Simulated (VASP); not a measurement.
# YIn (F-43m) in VASP: further runs

YIn is run at these levels: r2SCAN; tasks: single point, relaxation of cell and atoms.

All numbers are computed with VASP 6.6.1; they aren't measurements. Logs are shortened: lines on timing, memory, paths and dates and some standing lists are left out, and cuts for length are marked.

## 1. The cell of the first run

The structure is cubic, space group F-43m (No. 216). The conventional cell has a = 5.980 Å, b = 5.980 Å, c = 5.980 Å, α = 90.00°, β = 90.00°, γ = 90.00°. Within 3.4 Å of Y (site symmetry -43m) lie 4 In at 2.59 Å. In (site symmetry -43m) has 4 Y at 2.59 Å within 3.4 Å.

## 2. Single point, r2SCAN

POSCAR

```
YIn
1.0
    0.0000000000      2.9898712112      2.9898712112
    2.9898712112      0.0000000000      2.9898712112
    2.9898712112      2.9898712112      0.0000000000
Y In
1 1
Direct
    0.0000000000      0.0000000000      0.0000000000
    0.2500000000      0.2500000000      0.2500000000
```

INCAR.step1

```
SYSTEM = YIn
  ALGO = Normal
  EDIFF = 1E-5
  ENCUT = 550
  GGA = PE
  GGA_COMPAT = .False.
  ISMEAR = -1
  LASPH = .True.
  LCHARG = .False.
  LREAL = .False.
  LWAVE = .True.
  NBANDS = 19
  NELM = 120
  PREC = Accurate
  SIGMA = 0.1
```

INCAR.step2

```
SYSTEM = YIn
  ALGO = Normal
  EDIFF = 1E-6
  ENCUT = 550
  GGA_COMPAT = .False.
  ISIF = 2
  ISMEAR = -1
  ISTART = 1
  LASPH = .True.
  LCHARG = .True.
  LELF = .True.
  LMIXTAU = .True.
  LREAL = .False.
  LVHAR = .True.
  LWAVE = .False.
  METAGGA = R2SCAN
  NBANDS = 19
  NELM = 120
  PREC = Accurate
  SIGMA = 0.1
```

KPOINTS

```
k-points
0
Gamma
  6 6 6
  0 0 0
```

Potentials or basis: VASP PAW PBE potentials, release 64 (Y_sv, In_d).

The run is started by

```console
cat potpaw_PBE.64/Y_sv/POTCAR potpaw_PBE.64/In_d/POTCAR > POTCAR
cp INCAR.step1 INCAR
mpirun -np 1 vasp_std > vasp.out
cp INCAR.step2 INCAR
mpirun -np 1 vasp_std > vasp.out
```

OUTCAR:

```text
SYSTEM = YIn
   EDIFF = 1E-6
   ENCUT = 550
   ISIF = 2
   ISMEAR = -1
   ISTART = 1
   LASPH = .True.
   LREAL = .False.
   METAGGA = R2SCAN
   NELM = 120
   PREC = Accurate

 ion  position               nearest neighbor table
   1  0.000  0.000  0.000-   2 2.59   2 2.59   2 2.59   2 2.59
   2  0.250  0.250  0.250-   1 2.59   1 2.59   1 2.59   1 2.59

  LATTYP: Found a face centered cubic cell.
 ALAT       =     5.9797424224

  Lattice vectors:

 A1 = (   0.0000000000,   2.9898712112,   2.9898712112)
 A2 = (   2.9898712112,   0.0000000000,   2.9898712112)
 A3 = (   2.9898712112,   2.9898712112,   0.0000000000)

Analysis of symmetry for initial positions (statically):
=====================================================================
 Subroutine PRICEL returns:
 Original cell was already a primitive cell.

 Routine SETGRP: Setting up the symmetry group for a
 face centered cubic supercell.

 Subroutine GETGRP returns: Found 24 space group operations
 (whereof 24 operations were pure point group operations)
 out of a pool of 48 trial point group operations.

The static configuration has the point symmetry T_d .

Analysis of symmetry for dynamics (positions and initial velocities):
=====================================================================
 Subroutine PRICEL returns:
 Original cell was already a primitive cell.

 Routine SETGRP: Setting up the symmetry group for a
 face centered cubic supercell.

 Subroutine GETGRP returns: Found 24 space group operations
 (whereof 24 operations were pure point group operations)
 out of a pool of 48 trial point group operations.

The dynamic configuration has the point symmetry T_d .

 Subroutine INISYM returns: Found 24 space group operations
 (whereof 24 operations are pure point group operations),
 and found     1 'primitive' translations

----------------------------------------------------------------------------------------

                                     Primitive cell

  volume of cell :      53.4549

  direct lattice vectors                    reciprocal lattice vectors
     0.000000000  2.989871211  2.989871211    -0.167231283  0.167231283  0.167231283
     2.989871211  0.000000000  2.989871211     0.167231283 -0.167231283  0.167231283
     2.989871211  2.989871211  0.000000000     0.167231283  0.167231283 -0.167231283

  length of vectors
     4.228316417  4.228316417  4.228316417     0.289653080  0.289653080  0.289653080

  position of ions in fractional coordinates (direct lattice)
     0.000000000  0.000000000  0.000000000
     0.250000000  0.250000000  0.250000000

  ion indices of the primitive-cell ions
   primitive index   ion index
                 1           1
                 2           2

----------------------------------------------------------------------------------------

 KPOINTS: k-points

Automatic generation of k-mesh.
 Grid dimensions read from file:
 generate k-points for:    6    6    6

 Generating k-lattice:

  Cartesian coordinates                     Fractional coordinates (reciprocal lattice)
    -0.027871881  0.027871881  0.027871881     0.166666667  0.000000000  0.000000000
     0.027871881 -0.027871881  0.027871881     0.000000000  0.166666667  0.000000000
     0.027871881  0.027871881 -0.027871881     0.000000000  0.000000000  0.166666667

  Length of vectors
     0.048275513  0.048275513  0.048275513

  Shift w.r.t. Gamma in fractional coordinates (k-lattice)
     0.000000000  0.000000000  0.000000000

 Subroutine IBZKPT returns following result:
 ===========================================

 Found     16 irreducible k-points:

 Following reciprocal coordinates:
            Coordinates               Weight
  0.000000  0.000000  0.000000      1.000000
  0.166667  0.000000  0.000000      8.000000
  0.333333  0.000000  0.000000      8.000000
  0.500000  0.000000  0.000000      4.000000
  0.166667  0.166667  0.000000      6.000000
  0.333333  0.166667  0.000000     24.000000
[... 8 lines left out ...]
 -0.333333  0.333333  0.166667     24.000000
 -0.333333  0.500000  0.166667     12.000000
   k-points           NKPTS =     16   k-points in BZ     NKDIM =     16   number of bands    NBANDS=     19
   number of dos      NEDOS =    301   number of ions     NIONS =      2
   total plane-waves  NPLWV =  32768
   dimension x,y,z NGX =    32 NGY =   32 NGZ =   32
   dimension x,y,z NGXF=    64 NGYF=   64 NGZF=   64
   ions per type =               1   1
   NGX,Y,Z   is equivalent  to a cutoff of  12.58, 12.58, 12.58 a.u.
   NGXF,Y,Z  is equivalent  to a cutoff of  25.16, 25.16, 25.16 a.u.
 SYSTEM =  YIn
   PREC   = accura    normal or accurate (medium, high low for compatibility)
   ISTART =      1    job   : 0-new  1-cont  2-samecut
   ICHARG =      0    charge: 1-file 2-atom 10-const
   ISPIN  =      1    spin polarized calculation?
   LNONCOLLINEAR =      F non collinear calculations
   LSORBIT =      F    spin-orbit coupling
   LASPH  =      T    aspherical Exc in radial PAW
   ENCUT  =  550.0 eV  40.42 Ry    6.36 a.u.   8.09  8.09  8.09*2*pi/ulx,y,z
   NELM   =    120;   NELMIN=  2; NELMDL=  0     # of ELM steps
   EDIFF  = 0.1E-05   stopping-criterion for ELM
   LREAL  =      F    real-space projection
   EDIFFG = 0.1E-04   stopping-criterion for IOM
   NSW    =      0    number of steps for IOM
   IBRION =     -1    ionic relax: 0-MD 1-quasi-New 2-CG
   NFREE  =      0    steps in history (QN), initial steepest desc. (CG)
   ISIF   =      2    stress and relaxation
   ISYM   =      2    0-nonsym 1-usesym 2-fastsym
   POTIM  = 0.5000    time-step for ionic-motion
   TEBEG  =    0.0;   TEEND  =   0.0 temperature during run
   PSTRESS=    0.0 pullay stress
   NELECT =      24.0000    total number of electrons
   NUPDOWN=      -1.0000    fix difference up-down
   EMIN   =  10.00;   EMAX   =-10.00  energy-range for DOS
   EFERMI =   0.00;   METHOD = LEGACY
   ISMEAR =    -1;   SIGMA  =   0.10  broadening in eV -4-tet -1-fermi 0-gaus
   EFERMI_NEDOS =   21; number of points for ismear=-14 and -15
   IALGO  =     38    algorithm
   IMIX   =      4    mixing-type and parameters
     AMIX     =   0.40;   BMIX     =  1.00
     AMIX_MAG =   1.60;   BMIX_MAG =  1.00
  volume/ion in A,a.u.               =      26.73       180.37
  Fermi-wavevector in a.u.,A,eV,Ry     =   1.253572  2.368908 21.380791  1.571444
  Thomas-Fermi vector in A             =   2.387419
   LORBIT       =      0    0 simple, 1 ext, 2 COOP (PROOUT), +10 PAW based schemes
   METAGGA = R2SCAN    functional components
   LHFCALC =     F    Hartree Fock is set to
   AEXX    =    0.0000 exact exchange contribution
   IVDW    =     0    specifies the selected vdW correction
   LEPSILON=     F    determine dielectric tensor
   LRPA    =     F    only Hartree local field effects (RPA)
 non-spin polarized calculation
  energy-cutoff  :      550.00
  volume of cell :       53.45
 maximum number of plane-waves:      1588
   NGX = 17   NGY = 17   NGZ = 17

 number of electron      24.0000000 magnetization

 Free energy of the ion-electron system (eV)
  ---------------------------------------------------
  ext. energy  EPLUGINS =         0.00000000
  ---------------------------------------------------
  free energy    TOTEN  =       -39.68329359 eV

  energy without entropy =      -39.58498556  energy(sigma->0) =      -39.63413957

 E-fermi :   5.2895     XC(G=0): -10.6707

 val. band max:        5.2543682233   @ k =  -0.1667   0.1667   0.0000
 cond. band min:       5.3065902971   @ k =  -0.3333   0.5000   0.1667
 fundamental gap:      0.0522220738
 Fermi energy:         5.2894787653

 k-point     1 :       0.0000    0.0000    0.0000
  band No.  band energies     occupation
      1     -38.5327      2.00000
      2     -18.1277      2.00000
      3     -18.1277      2.00000
      4     -18.1277      2.00000
      5     -10.1768      2.00000
      6     -10.1768      2.00000
[... 11 lines left out ...]
     18      13.7677      0.00000
     19      13.7677      0.00000

 k-point     2 :       0.1667    0.0000    0.0000
  band No.  band energies     occupation
      1     -38.5300      2.00000
      2     -18.1499      2.00000
      3     -18.1270      2.00000
      4     -18.1270      2.00000
      5     -10.1823      2.00000
      6     -10.1823      2.00000
[... 11 lines left out ...]
     18      14.5286      0.00000
     19      14.5286      0.00000

 k-point     3 :       0.3333    0.0000    0.0000
  band No.  band energies     occupation
      1     -38.5247      2.00000
      2     -18.1928      2.00000
      3     -18.1255      2.00000
      4     -18.1255      2.00000
      5     -10.1880      2.00000
      6     -10.1808      2.00000
[... 11 lines left out ...]
     18      13.2599      0.00000
     19      13.2599      0.00000

 k-point     4 :       0.5000    0.0000    0.0000
  band No.  band energies     occupation
      1     -38.5221      2.00000
      2     -18.2135      2.00000
      3     -18.1249      2.00000
      4     -18.1249      2.00000
      5     -10.2404      2.00000
      6     -10.1707      2.00000
[... 11 lines left out ...]
     18      11.9069      0.00000
     19      11.9069      0.00000

 k-point     5 :       0.1667    0.1667    0.0000
  band No.  band energies     occupation
      1     -38.5291      2.00000
      2     -18.1543      2.00000
      3     -18.1281      2.00000
      4     -18.1281      2.00000
      5     -10.2061      2.00000
      6     -10.1650      2.00000
[... 11 lines left out ...]
     18      13.5445      0.00000
     19      13.6277      0.00000

 k-point     6 :       0.3333    0.1667    0.0000
  band No.  band energies     occupation
      1     -38.5247      2.00000
      2     -18.1844      2.00000
      3     -18.1315      2.00000
      4     -18.1275      2.00000
      5     -10.2197      2.00000
      6     -10.1586      2.00000
[... 11 lines left out ...]
     18      13.0518      0.00000
     19      13.8311      0.00000

 k-point     7 :       0.5000    0.1667    0.0000
  band No.  band energies     occupation
      1     -38.5212      2.00000
      2     -18.2031      2.00000
      3     -18.1401      2.00000
      4     -18.1259      2.00000
      5     -10.2321      2.00000
      6     -10.2006      2.00000
[... 11 lines left out ...]
     18      11.9690      0.00000
     19      12.7990      0.00000

 k-point     8 :      -0.3333    0.1667    0.0000
  band No.  band energies     occupation
      1     -38.5221      2.00000
      2     -18.1950      2.00000
      3     -18.1430      2.00000
      4     -18.1247      2.00000
      5     -10.2182      2.00000
      6     -10.1974      2.00000
[... 11 lines left out ...]
     18      12.7422      0.00000
     19      12.9800      0.00000

 k-point     9 :      -0.1667    0.1667    0.0000
  band No.  band energies     occupation
      1     -38.5265      2.00000
      2     -18.1708      2.00000
      3     -18.1345      2.00000
      4     -18.1253      2.00000
      5     -10.2013      2.00000
      6     -10.1714      2.00000
[... 11 lines left out ...]
     18      13.4216      0.00000
     19      13.8471      0.00000

 k-point    10 :       0.3333    0.3333    0.0000
  band No.  band energies     occupation
      1     -38.5221      2.00000
      2     -18.2048      2.00000
      3     -18.1286      2.00000
      4     -18.1286      2.00000
      5     -10.2491      2.00000
      6     -10.1411      2.00000
[... 11 lines left out ...]
     18      11.3610      0.00000
     19      14.2660      0.00000

 k-point    11 :       0.5000    0.3333    0.0000
  band No.  band energies     occupation
      1     -38.5194      2.00000
      2     -18.2120      2.00000
      3     -18.1408      2.00000
      4     -18.1278      2.00000
      5     -10.2440      2.00000
      6     -10.2013      2.00000
[... 11 lines left out ...]
     18      11.0636      0.00000
     19      14.7368      0.00000

 k-point    12 :      -0.3333    0.3333    0.0000
  band No.  band energies     occupation
      1     -38.5194      2.00000
      2     -18.1858      2.00000
      3     -18.1692      2.00000
      4     -18.1259      2.00000
      5     -10.2426      2.00000
      6     -10.2042      2.00000
[... 11 lines left out ...]
     18      11.5513      0.00000
     19      14.3078      0.00000

 k-point    13 :       0.5000    0.5000    0.0000
  band No.  band energies     occupation
      1     -38.5186      2.00000
      2     -18.2287      2.00000
      3     -18.1288      2.00000
      4     -18.1288      2.00000
      5     -10.2576      2.00000
      6     -10.1535      2.00000
[... 11 lines left out ...]
     18       9.6891      0.00000
     19      15.0190      0.00000

 k-point    14 :       0.5000    0.3333    0.1667
  band No.  band energies     occupation
      1     -38.5212      2.00000
      2     -18.1945      2.00000
      3     -18.1472      2.00000
      4     -18.1269      2.00000
      5     -10.2256      2.00000
      6     -10.2021      2.00000
[... 11 lines left out ...]
     18      12.5346      0.00000
     19      14.2548      0.00000

 k-point    15 :      -0.3333    0.3333    0.1667
  band No.  band energies     occupation
      1     -38.5194      2.00000
      2     -18.1888      2.00000
      3     -18.1648      2.00000
      4     -18.1273      2.00000
      5     -10.2392      2.00000
      6     -10.2019      2.00000
[... 11 lines left out ...]
     18      11.6441      0.00000
     19      14.3501      0.00000

 k-point    16 :      -0.3333    0.5000    0.1667
  band No.  band energies     occupation
      1     -38.5186      2.00000
      2     -18.2039      2.00000
      3     -18.1536      2.00000
      4     -18.1291      2.00000
      5     -10.2331      2.00000
      6     -10.2246      2.00000
[... 11 lines left out ...]
     18      11.1822      0.00000
     19      15.6473      0.00000

------------------------ aborting loop because EDIFF is reached ----------------------------------------

  FORCE on cell =-STRESS in cart. coord.  units (eV):
  Direction    XX          YY          ZZ          XY          YZ          ZX
  --------------------------------------------------------------------------------------
  -------------------------------------------------------------------------------------
  Total       10.0887174     10.0887174     10.0887174      0.0000000     -0.0000000     -0.0000000
  in kB      302.3842033    302.3842033    302.3842033      0.0000000     -0.0000000     -0.0000000
  external PRESSURE =     302.3842033 kB  Pullay stress =       0.0000000 kB

 VOLUME and BASIS-vectors are now :
 -----------------------------------------------------------------------------
  energy-cutoff  :      550.00
  volume of cell :       53.45
      direct lattice vectors                 reciprocal lattice vectors
     0.000000000  2.989871211  2.989871211    -0.167231283  0.167231283  0.167231283
     2.989871211  0.000000000  2.989871211     0.167231283 -0.167231283  0.167231283
     2.989871211  2.989871211  0.000000000     0.167231283  0.167231283 -0.167231283

 POSITION                                       TOTAL-FORCE (eV/Angst)
 -----------------------------------------------------------------------------------
      0.00000      0.00000      0.00000        -0.000000     -0.000000     -0.000000
      1.49494      1.49494      1.49494         0.000000      0.000000      0.000000
 -----------------------------------------------------------------------------------
    total drift:                                0.000000      0.000000      0.000000

  FREE ENERGIE OF THE ION-ELECTRON SYSTEM (eV)
  ---------------------------------------------------
  free  energy   TOTEN  =       -39.6832935909 eV

  energy  without entropy=      -39.5849855560  energy(sigma->0) =      -39.63413957
```

Wall time 30 s (1 thread of Intel Xeon 6975P-C (Granite Rapids), shared host); peak memory 0.2 GiB.

Results:

| Property | Result |
| --- | --- |
| Free energy | -39.6833 eV |
| Pressure | 30.2 GPa |
| Band gap on the k mesh | zero (bands 12 and 13 overlap by 1.15 eV) |

Caveat: the cell stands under pressure; the PAW data sets were made with another functional, which shifts forces and pressure a little; spin-orbit coupling is left out, which moves the levels of the heavy elements.

## 3. Single point, r2SCAN

This run uses another cell than the first one, of 29.32 Å³/atom.

POSCAR

```
YIn
1.0
    0.0000000000      3.0834931152      3.0834931152
    3.0834931152      0.0000000000      3.0834931152
    3.0834931152      3.0834931152      0.0000000000
Y In
1 1
Direct
    0.0000000000      0.0000000000      0.0000000000
    0.2500000000      0.2500000000      0.2500000000
```

INCAR.step1

```
  ALGO = Normal
  EDIFF = 1E-5
  ENCUT = 550
  GGA = PE
  GGA_COMPAT = F
  ISMEAR = -1
  LASPH = T
  LCHARG = F
  LREAL = F
  LWAVE = T
  NBANDS = 19
  NELM = 120
  PREC = Accurate
  SIGMA = 0.1
```

INCAR.step2

```
  ALGO = Normal
  EDIFF = 1E-6
  ENCUT = 550
  GGA_COMPAT = F
  ISIF = 2
  ISMEAR = -1
  ISTART = 1
  LASPH = T
  LCHARG = F
  LMIXTAU = T
  LREAL = F
  LWAVE = F
  METAGGA = R2SCAN
  NBANDS = 19
  NELM = 120
  PREC = Accurate
  SIGMA = 0.1
```

KPOINTS

```
k-points
0
Gamma
  6 6 6
```

Potentials or basis: VASP PAW PBE potentials, release 64 (Y_sv, In_d).

The run is started by

```console
cat potpaw_PBE.64/Y_sv/POTCAR potpaw_PBE.64/In_d/POTCAR > POTCAR
cp INCAR.step1 INCAR
mpirun -np 1 vasp_std > vasp.out
cp INCAR.step2 INCAR
mpirun -np 1 vasp_std > vasp.out
```

It took 45 s on 1 thread of Intel Xeon 6975P-C (Granite Rapids), shared host; peak memory 0.23 GiB.

It converged, with:

```
Free energy            : -40.4882 eV
Pressure               : 20.1 GPa
Band gap on the k mesh : zero (bands 12 and 13 overlap by 1.00 eV)
```

Levels at points of the mesh, in eV from the Fermi level:
| k point | band 8 | band 9 | band 10 | band 11 | band 12 | band 13 | band 14 | band 15 | band 16 | band 17 |
| --- | --- | --- | --- | --- | --- | --- | --- | --- | --- | --- |
| (0.00, 0.00, 0.00) | -15.15 | -15.15 | -7.47 | -0.42 | -0.42 | -0.42 | 2.85 | 2.85 | 5.65 | 8.12 |
| (0.50, 0.00, 0.00) | -15.17 | -15.17 | -5.72 | -2.14 | -0.03 | -0.03 | 3.29 | 3.29 | 3.50 | 6.07 |
| (0.50, 0.50, 0.00) | -15.21 | -15.19 | -5.01 | -2.57 | 0.58 | 1.30 | 1.30 | 3.38 | 3.85 | 3.85 |

Caveat: the cell stands under pressure; the PAW data sets were made with another functional, which shifts forces and pressure a little; spin-orbit coupling is left out, which moves the levels of the heavy elements.

(Continued in part 2 of 2.)

The gap in the log of VASP goes by the Fermi energy; the results here count the filled bands.